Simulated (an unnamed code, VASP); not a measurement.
## One calculation of HfTe, two programs

```
CELL_PARAMETERS angstrom
0.00000 2.88041 2.88041
2.88041 0.00000 2.88041
2.88041 2.88041 0.00000
ATOMIC_POSITIONS crystal
Hf 0.00000 0.00000 0.00000
Te 0.50000 0.50000 0.50000
```

The cell comes from a database or a generator and needn't be the stable form of this composition.

Alike in both runs: functional PBEsol; k mesh 6 × 6 × 6; occupations gaussian, width 0.1 eV; no spin polarisation.

The unnamed code relaxed the structure, and its values are those at the end. VASP's run is a single point on that final structure, the one shown.

```csv
,VASP,unnamed code
version,VASP 6.6.1,unnamed code
potentials or method,"VASP PAW PBE potentials, release 64 (Hf_pv, Te)","scalar-relativistic, plane waves, PAW"
plane-wave cutoff (eV),520,420
valence electrons in the cell,16,42
```

|  | VASP | unnamed code | unnamed code less VASP |
| --- | --- | --- | --- |
| gap on the k mesh at the Fermi level (eV) | none | none | - |
| pressure (GPa) | -0.5 | -0.3 | +0.19 |

A gap of «none» marks a metal or a gap that the smearing closes. The two sets of potentials don't hold the same shells in valence.

Caveats: the PAW data sets were made with another functional, which shifts forces and pressure a little (VASP). The runs have no spin-orbit coupling, so splittings on Hf, Te are missing.
